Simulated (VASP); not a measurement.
Wanted: the native input for a VASP 6.6.1 run.

| Quantity | Value |
| --- | --- |
| Task | work function |
| Functional | PBE |
| Potentials or basis | VASP PAW PBE potentials, release 64 (Ga_d, P, Cr_pv) |
| Cutoff | 520 eV |
| k mesh | 9 × 6 × 1 |
| Occupations | methfessel-paxton, width 0.1 eV |
| Spin | no spin polarisation |
| Dipole correction | yes |
| Further INCAR settings | ALGO = Normal; EDIFF = 1e-06 |

The structure of Cr8Ga3P3 (an interface model) lies in POSCAR:

```
Cr8Ga3P3
1.0
    3.8928208300      0.0000000000      0.0000000000
    0.0000000000      5.5052800000      0.0000000000
    0.0000000000      0.0000000000     30.8327709000
Ga P Cr
6 6 16
Direct
    0.0000000000      0.0000000000      0.1945981400
    0.5000000000      0.5000000000      0.2577251200
    0.0000000000      0.0000000000      0.3208553800
    0.5000000000      0.5000000000      0.3839823600
    0.0000000000      0.0000000000      0.4471093300
    0.5000000000      0.5000000000      0.5102395900
    0.5000000000      0.2500000000      0.1945981400
    0.0000000000      0.7500000000      0.2577251200
    0.5000000000      0.2500000000      0.3208553800
    0.0000000000      0.7500000000      0.3839823600
    0.5000000000      0.2500000000      0.4471093300
    0.0000000000      0.7500000000      0.5102395900
    1.0000000000      0.7500000000      0.6026737100
    0.5000000000      0.5000000000      0.6026737100
    1.0000000000      0.2500000000      0.6026737100
    0.5000000000      0.0000000000      0.6026737100
    1.0000000000      0.5000000000      0.6702508600
    0.5000000000      0.2500000000      0.6702508600
    1.0000000000      0.0000000000      0.6702508600
    0.5000000000      0.7500000000      0.6702508600
    1.0000000000      0.2500000000      0.7378280000
    0.5000000000      1.0000000000      0.7378280000
    0.0000000000      0.7500000000      0.7378280000
    0.5000000000      0.5000000000      0.7378280000
    1.0000000000      0.0000000000      0.8054018600
    0.5000000000      0.7500000000      0.8054018600
    0.0000000000      0.5000000000      0.8054018600
    0.5000000000      0.2500000000      0.8054018600
```

The cell was built by a generator and needn't be a form met in nature.

One way to write it, as run:

INCAR

```
ALGO     = Normal         # electronic algorithm
DIPOL    = 0.5 0.5 0.553
EDIFF    = 1E-6           # SCF threshold, eV
ENCUT    = 520            # plane-wave cutoff, eV
GGA      = PE             # functional
IDIPOL   = 3            
ISIF     = 2              # what is computed and relaxed
ISMEAR   = 1              # smearing method
KPAR     = 8            
LASPH    = T              # aspherical terms in the spheres
LCHARG   = T              # write CHGCAR
LDIPOL   = T            
LREAL    = F              # projectors in reciprocal space
LVACPOTAV= T            
LVHAR    = T            
LWAVE    = F              # write WAVECAR
NELM     = 100            # most SCF steps
PREC     = Accurate       # precision mode
SIGMA    = 0.1            # smearing width, eV
```

KPOINTS

```
k-points
0
Gamma
  9 6 1
```

Potentials or basis: VASP PAW PBE potentials, release 64 (Ga_d, P, Cr_pv).

The run is started by

```bash
$ cat potpaw_PBE.64/Ga_d/POTCAR potpaw_PBE.64/P/POTCAR potpaw_PBE.64/Cr_pv/POTCAR > POTCAR
$ mpirun -np 8 vasp_std > vasp.out
```

It gave:

```yaml
Largest_force: 1.896 eV/Å
Band_gap_on_the_k_mesh: none (metal or under the smearing width)
```

It took 69 min on 8 MPI ranks on Intel(R) Xeon(R) Platinum 8488C (Sapphire Rapids) (shared host), peak memory 1.8 GiB a rank.
